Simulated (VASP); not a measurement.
# SiHSF₃: constrained RPA: how the levels kept from screening move one pair's Coulomb integrals

SiHSF₃, molecule in box, 6 atoms in the cell. PBE, constrained RPA for the effective Coulomb interaction; PAW potentials F_GW, Si_GW, S_GW, H_GW (PBE set).

Room added around the molecule (Å): 8; Target states: HOMO and LUMO; Empty bands asked for: 373; Cutoff of the response function (eV): 80.

## Input

INCAR.step1:
```
  ALGO = Normal
  EDIFF = 1E-7
  ENCUT = 490
  GGA = PE
  ISMEAR = -1
  LASPH = True
  LCHARG = False
  LWAVE = True
  NELM = 150
  PREC = Accurate
  SIGMA = 0.02
```

INCAR.step2, as INCAR.step1 but for:
```
- NELM = 150
+ LOPTICS = True
+ NBANDS = 389
+ NELM = 40
+ NELMIN = 12
```

INCAR.step3:
```
  ALGO = CRPA
  ENCUT = 490
  ENCUTGW = 80
  GGA = PE
  ISMEAR = -1
  LASPH = True
  LCHARG = False
  LOCALIZED_BASIS = BLOCH
  LWAVE = False
  NBANDS = 392
  NTARGET_STATES = 16 17
  PREC = Accurate
  PRECFOCK = Fast
  SIGMA = 0.02
```

INCAR.step4, as INCAR.step3 but for:
```
+ NCRPA_BANDS = 16 17
```

INCAR.step5 to INCAR.step6 change the same tag again: NCRPA_BANDS = 15 16 17 18, 14 15 16 17 18 19.

KPOINTS:
```
k-points
0
Gamma
  1 1 1
```

POSCAR:
```
SiHSF3
1.0
   10.6800000000      0.0000000000      0.0000000000
    0.0000000000     11.0100000000      0.0000000000
    0.0000000000      0.0000000000     10.5400000000
F Si S H
3 1 1 1
Direct
    0.5136235900      0.4074841100      0.6204506700
    0.4387078600      0.3631062600      0.3950616700
    0.6252902600      0.4986648600      0.4286005600
    0.4936704100      0.4639327900      0.4850237200
    0.3747097400      0.6133696600      0.5047960100
    0.3774438100      0.6368937400      0.3795493300
```

Commands (each step's output is kept before the next begins):
```
cat potpaw_PBE.64/F_GW/POTCAR potpaw_PBE.64/Si_GW/POTCAR potpaw_PBE.64/S_GW/POTCAR potpaw_PBE.64/H_GW/POTCAR > POTCAR
cp INCAR.step1 INCAR
mpirun -np 4 vasp_std > vasp.out
cp INCAR.step2 INCAR
mpirun -np 4 vasp_std > vasp.out
cp INCAR.step3 INCAR
mpirun -np 4 vasp_std > vasp.out
rm WFULL*.tmp
cp INCAR.step4 INCAR
mpirun -np 4 vasp_std > vasp.out
rm WFULL*.tmp
cp INCAR.step5 INCAR
mpirun -np 4 vasp_std > vasp.out
rm WFULL*.tmp
cp INCAR.step6 INCAR
mpirun -np 4 vasp_std > vasp.out
```

## Result

- Smallest screened Coulomb mean in the table (eV): 6.37
- Largest (eV): 6.42

The same integrals with different levels kept from screening:

| Transitions left out of the screening | Number of target states | Screened Coulomb mean (eV) | Screened exchange between states (eV) | Bare exchange between states (eV) |
|---|---|---|---|---|
| nothing | 2 | 6.37 | 0.15 | 0.22 |
| HOMO and LUMO (bands 16 to 17) | 2 | 6.37 | 0.16 | 0.22 |
| HOMO-1 to LUMO+1 (bands 15 to 18) | 2 | 6.41 | 0.16 | 0.22 |
| HOMO-2 to LUMO+2 (bands 14 to 19) | 2 | 6.42 | 0.16 | 0.22 |

Target levels:

| Band | Energy (eV) | Occupation |
|---|---|---|
| 16 | -6.76 | 1.00 |
| 17 | -0.93 | 0.00 |

VASP 6.6.1 took 268 s on 4 cores (AMD EPYC 7R13 (Zen 3)), a shared host.
